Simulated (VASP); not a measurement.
# GeSO in VASP: further runs

The runs below take GeSO through single point, with PBE+D3(BJ).

Program: VASP 6.6.1. These are calculated values, not measurements. Logs are shortened: lines on timing, memory, paths and dates and some standing lists are left out, and cuts for length are marked.

## 1. The structure

The cell holds a slab with vacuum, 3 atoms: a = 3.171 Å, b = 3.171 Å, c = 32.000 Å, α = 90.00°, β = 90.00°, γ = 120.00°.

The cell was built by a generator and needn't be a form met in nature.

## 2. Single point, PBE+D3(BJ)

Input file INCAR:

```
PREC = Accurate
ENCUT = 520
EDIFF = 1E-7
ISMEAR = 0
SIGMA = 0.02
LREAL = False
LASPH = True
NELM = 100
ALGO = Fast
ISIF = 2
LWAVE = False
LCHARG = False
LDIPOL = True
IDIPOL = 3
DIPOL = 0.5 0.5 0.500
GGA = PE
IVDW = 12
NBANDS = 20
```

Input file KPOINTS:

```
regular mesh
0
Gamma
  15 15 1
```

Input file POSCAR:

```
GeSO
1.0
    3.1712828711      0.0000000000      0.0000000000
   -1.5856414356      2.7464115290      0.0000000000
    0.0000000000      0.0000000000     32.0000000000
Ge O S
1 1 1
Direct
    0.0000000000      0.0000000000      0.5052485213
    0.3333333333      0.6666666667      0.5343907614
    0.6666666667      0.3333333333      0.4603607172
```

Potentials or basis: VASP PAW PBE potentials, release 64 (Ge_d, O, S).

On the command line:

```sh
$ cat potpaw_PBE.64/Ge_d/POTCAR potpaw_PBE.64/O/POTCAR potpaw_PBE.64/S/POTCAR > POTCAR
$ mpirun -np 1 vasp_std > vasp.out
```

OUTCAR:

```text
PREC = Accurate
   ENCUT = 520
   EDIFF = 1E-7
   ISMEAR = 0
   LREAL = False
   LASPH = True
   NELM = 100
   ISIF = 2
   GGA = PE
   IVDW = 12
 IVDW          = 12

 ion  position               nearest neighbor table
   1  0.000  0.000  0.505-   2 2.05   2 2.05   2 2.05   3 2.33   3 2.33   3 2.33
   2  0.333  0.667  0.534-   1 2.05   1 2.05   1 2.05
   3  0.667  0.333  0.460-   1 2.33   1 2.33   1 2.33

  LATTYP: Found a hexagonal cell.
 ALAT       =     3.1712828711
 C/A-ratio  =    10.0905536657

  Lattice vectors:

 A1 = (   3.1712828711,   0.0000000000,   0.0000000000)
 A2 = (  -1.5856414356,   2.7464115290,   0.0000000000)
 A3 = (   0.0000000000,   0.0000000000,  32.0000000000)

Analysis of symmetry for initial positions (statically):
=====================================================================
 Subroutine PRICEL returns:
 Original cell was already a primitive cell.

 Routine SETGRP: Setting up the symmetry group for a
 hexagonal supercell.

 Subroutine GETGRP returns: Found  6 space group operations
 (whereof  6 operations were pure point group operations)
 out of a pool of 24 trial point group operations.

The static configuration has the point symmetry C_3v.

Analysis of symmetry for dynamics (positions and initial velocities):
=====================================================================
 Subroutine PRICEL returns:
 Original cell was already a primitive cell.

 Routine SETGRP: Setting up the symmetry group for a
 hexagonal supercell.

 Subroutine GETGRP returns: Found  6 space group operations
 (whereof  6 operations were pure point group operations)
 out of a pool of 24 trial point group operations.

The dynamic configuration has the point symmetry C_3v.

 Subroutine INISYM returns: Found  6 space group operations
 (whereof  6 operations are pure point group operations),
 and found     1 'primitive' translations

----------------------------------------------------------------------------------------

                                     Primitive cell

  volume of cell :     278.7087

  direct lattice vectors                    reciprocal lattice vectors
     3.171282871  0.000000000  0.000000000     0.315329802  0.182055746  0.000000000
    -1.585641436  2.746411529  0.000000000     0.000000000  0.364111492  0.000000000
     0.000000000  0.000000000 32.000000000     0.000000000  0.000000000  0.031250000

  length of vectors
     3.171282871  3.171282871 32.000000000     0.364111492  0.364111492  0.031250000

  position of ions in fractional coordinates (direct lattice)
     0.000000000  0.000000000  0.505248521
     0.333333333  0.666666667  0.534390761
     0.666666667  0.333333333  0.460360717

  ion indices of the primitive-cell ions
   primitive index   ion index
                 1           1
                 2           2
                 3           3

----------------------------------------------------------------------------------------

 KPOINTS: regular mesh

Automatic generation of k-mesh.
 Grid dimensions read from file:
 generate k-points for:   15   15    1

 Generating k-lattice:

  Cartesian coordinates                     Fractional coordinates (reciprocal lattice)
     0.021021987  0.012137050  0.000000000     0.066666667  0.000000000  0.000000000
     0.000000000  0.024274099  0.000000000     0.000000000  0.066666667  0.000000000
     0.000000000  0.000000000  0.031250000     0.000000000  0.000000000  1.000000000

  Length of vectors
     0.024274099  0.024274099  0.031250000

  Shift w.r.t. Gamma in fractional coordinates (k-lattice)
     0.000000000  0.000000000  0.000000000

 Subroutine IBZKPT returns following result:
 ===========================================

 Found     27 irreducible k-points:

 Following reciprocal coordinates:
            Coordinates               Weight
  0.000000  0.000000  0.000000      1.000000
  0.066667  0.000000  0.000000      6.000000
  0.133333  0.000000  0.000000      6.000000
  0.200000  0.000000  0.000000      6.000000
  0.266667  0.000000  0.000000      6.000000
  0.333333 -0.000000  0.000000      6.000000
[... 16 lines left out ...]
  0.333333  0.200000  0.000000     12.000000
  0.400000  0.200000  0.000000      6.000000
 [... further k-points ...]
   k-points           NKPTS =     27   k-points in BZ     NKDIM =     27   number of bands    NBANDS=     20
   number of dos      NEDOS =    301   number of ions     NIONS =      3
   total plane-waves  NPLWV = 138240
   dimension x,y,z NGX =    24 NGY =   24 NGZ =  240
   dimension x,y,z NGXF=    48 NGYF=   48 NGZF=  480
   ions per type =               1   1   1
   NGX,Y,Z   is equivalent  to a cutoff of  12.58, 12.58, 12.47 a.u.
   NGXF,Y,Z  is equivalent  to a cutoff of  25.16, 25.16, 24.94 a.u.
 SYSTEM =  unknown system
   PREC   = accura    normal or accurate (medium, high low for compatibility)
   ISTART =      0    job   : 0-new  1-cont  2-samecut
   ICHARG =      2    charge: 1-file 2-atom 10-const
   ISPIN  =      1    spin polarized calculation?
   LNONCOLLINEAR =      F non collinear calculations
   LSORBIT =      F    spin-orbit coupling
   LASPH  =      T    aspherical Exc in radial PAW
   ENCUT  =  520.0 eV  38.22 Ry    6.18 a.u.   5.90  5.90 59.50*2*pi/ulx,y,z
   NELM   =    100;   NELMIN=  2; NELMDL= -5     # of ELM steps
   EDIFF  = 0.1E-06   stopping-criterion for ELM
   LREAL  =      F    real-space projection
   EDIFFG = 0.1E-05   stopping-criterion for IOM
   NSW    =      0    number of steps for IOM
   IBRION =     -1    ionic relax: 0-MD 1-quasi-New 2-CG
   NFREE  =      0    steps in history (QN), initial steepest desc. (CG)
   ISIF   =      2    stress and relaxation
   ISYM   =      2    0-nonsym 1-usesym 2-fastsym
   POTIM  = 0.5000    time-step for ionic-motion
   TEBEG  =    0.0;   TEEND  =   0.0 temperature during run
   PSTRESS=    0.0 pullay stress
   NELECT =      26.0000    total number of electrons
   NUPDOWN=      -1.0000    fix difference up-down
   EMIN   =  10.00;   EMAX   =-10.00  energy-range for DOS
   EFERMI =   0.00;   METHOD = LEGACY
   ISMEAR =     0;   SIGMA  =   0.02  broadening in eV -4-tet -1-fermi 0-gaus
   EFERMI_NEDOS =   21; number of points for ismear=-14 and -15
   IALGO  =     68    algorithm
   IMIX   =      4    mixing-type and parameters
     AMIX     =   0.40;   BMIX     =  1.00
     AMIX_MAG =   1.60;   BMIX_MAG =  1.00
  volume/ion in A,a.u.               =      92.90       626.94
  Fermi-wavevector in a.u.,A,eV,Ry     =   0.742476  1.403076  7.500492  0.551271
  Thomas-Fermi vector in A             =   1.837364
   LORBIT       =      0    0 simple, 1 ext, 2 COOP (PROOUT), +10 PAW based schemes
   GGA     = PE    functional components
   LHFCALC =     F    Hartree Fock is set to
   AEXX    =    0.0000 exact exchange contribution
   IVDW    =    12    specifies the selected vdW correction
   LEPSILON=     F    determine dielectric tensor
   LRPA    =     F    only Hartree local field effects (RPA)
 non-spin polarized calculation
 RMM-DIIS sequential band-by-band and
 Gauss-broadening in eV      SIGMA  =   0.02
  energy-cutoff  :      520.00
  volume of cell :      278.71
 maximum number of plane-waves:      7546
 NGX is ok and might be reduce to    24
   NGX = 11   NGY = 11   NGZ =119

 dipolmoment           0.000000      0.000000     -0.000006 electrons x Angstroem

 number of electron      26.0000028 magnetization

 dipolmoment           0.000000      0.000000      0.042462 electrons x Angstroem

 Free energy of the ion-electron system (eV)
  ---------------------------------------------------
  ext. energy  EPLUGINS =         0.00000000
  ---------------------------------------------------
  free energy    TOTEN  =       -15.35602784 eV

  energy without entropy =      -15.35602784  energy(sigma->0) =      -15.35602784

 E-fermi :  -4.0592     XC(G=0):  -2.0013

 val. band max:       -4.2568627075   @ k =   0.0000   0.0000   0.0000
 cond. band min:      -3.6938160037   @ k =   0.0000   0.0000   0.0000
 fundamental gap:      0.5630467038
 Fermi energy:        -4.0591906317

 k-point     1 :       0.0000    0.0000    0.0000
  band No.  band energies     occupation
      1     -29.4802      2.00000
      2     -29.4783      2.00000
      3     -29.4783      2.00000
      4     -29.4315      2.00000
      5     -29.4315      2.00000
      6     -23.7508      2.00000
[... 12 lines left out ...]
     19       1.9291      0.00000
     20       2.5497      0.00000

 k-point     2 :       0.0667    0.0000    0.0000
  band No.  band energies     occupation
      1     -29.4858      2.00000
      2     -29.4763      2.00000
      3     -29.4743      2.00000
      4     -29.4328      2.00000
      5     -29.4311      2.00000
      6     -23.7088      2.00000
[... 12 lines left out ...]
     19       2.1070      0.00000
     20       2.3822      0.00000

 k-point     3 :       0.1333    0.0000    0.0000
  band No.  band energies     occupation
      1     -29.4977      2.00000
      2     -29.4715      2.00000
      3     -29.4677      2.00000
      4     -29.4359      2.00000
      5     -29.4295      2.00000
      6     -23.5867      2.00000
[... 12 lines left out ...]
     19       2.4408      0.00000
     20       2.4892      0.00000

 k-point     4 :       0.2000    0.0000    0.0000
  band No.  band energies     occupation
      1     -29.5147      2.00000
      2     -29.4660      2.00000
      3     -29.4601      2.00000
      4     -29.4387      2.00000
      5     -29.4254      2.00000
      6     -23.3972      2.00000
[... 429 lines left out ...]
 k-point    23 :       0.3333    0.2000    0.0000
  band No.  band energies     occupation
      1     -29.5547      2.00000
      2     -29.4801      2.00000
      3     -29.4482      2.00000
      4     -29.4270      2.00000
      5     -29.4071      2.00000
      6     -22.5325      2.00000
[... 12 lines left out ...]
     19       5.3935      0.00000
     20       5.7769      0.00000

 k-point    24 :       0.4000    0.2000    0.0000
  band No.  band energies     occupation
      1     -29.5565      2.00000
      2     -29.4811      2.00000
      3     -29.4488      2.00000
      4     -29.4221      2.00000
      5     -29.4095      2.00000
      6     -22.4821      2.00000
[... 12 lines left out ...]
     19       6.0928      0.00000
     20       7.1498      0.00000

 [... further k-points ...]

------------------------ aborting loop because EDIFF is reached ----------------------------------------

 vacuum level on the upper side and lower side of the slab       (xc-potential included)         0.424        -0.443

 Edisp (eV)   -0.52278

 E8    (eV) :    -0.2133

  FORCE on cell =-STRESS in cart. coord.  units (eV):
  Direction    XX          YY          ZZ          XY          YZ          ZX
  --------------------------------------------------------------------------------------
  -------------------------------------------------------------------------------------
  Total       0.02313     0.02313    -0.04305    -0.00000     0.00000     0.00000
  in kB       0.13297     0.13297    -0.24749    -0.00000     0.00000     0.00000
  external pressure =        0.01 kB  Pullay stress =        0.00 kB

 VOLUME and BASIS-vectors are now :
 -----------------------------------------------------------------------------
  energy-cutoff  :      520.00
  volume of cell :      278.71
      direct lattice vectors                 reciprocal lattice vectors
     3.171282871  0.000000000  0.000000000     0.315329802  0.182055746  0.000000000
    -1.585641436  2.746411529  0.000000000     0.000000000  0.364111492  0.000000000
     0.000000000  0.000000000 32.000000000     0.000000000  0.000000000  0.031250000

 POSITION                                       TOTAL-FORCE (eV/Angst)
 -----------------------------------------------------------------------------------
      0.00000      0.00000     16.16795         0.000000     -0.000000     -0.056643
     -0.00000      1.83094     17.10050        -0.000000      0.000000      0.032456
      1.58564      0.91547     14.73154         0.000000      0.000000      0.024186
 -----------------------------------------------------------------------------------
    total drift:                               -0.000000     -0.000001     -0.000685

  FREE ENERGIE OF THE ION-ELECTRON SYSTEM (eV)
  ---------------------------------------------------
  free  energy   TOTEN  =       -15.8788088166 eV

  energy  without entropy=      -15.8788088166  energy(sigma->0) =      -15.87880882

 vacuum level on the upper side and lower side of the slab         2.226         1.344
```

Wall time 4.4 min (1 thread of Intel Xeon Platinum 8259CL at 2.50GHz (Skylake/Cascade Lake), shared host); peak memory 0.46 GiB.

Results:

```
Free energy                : -15.8788 eV
Largest force              : 0.057 eV/Å
Band gap on the k mesh     : 0.56 eV, direct
Dispersion energy per atom : -0.174 eV
```

Forces on the atoms (eV/Å):
```
Ge   0.000  0.000 -0.057
O    0.000  0.000  0.032
S    0.000  0.000  0.024
```

[end of part 1 of 2]
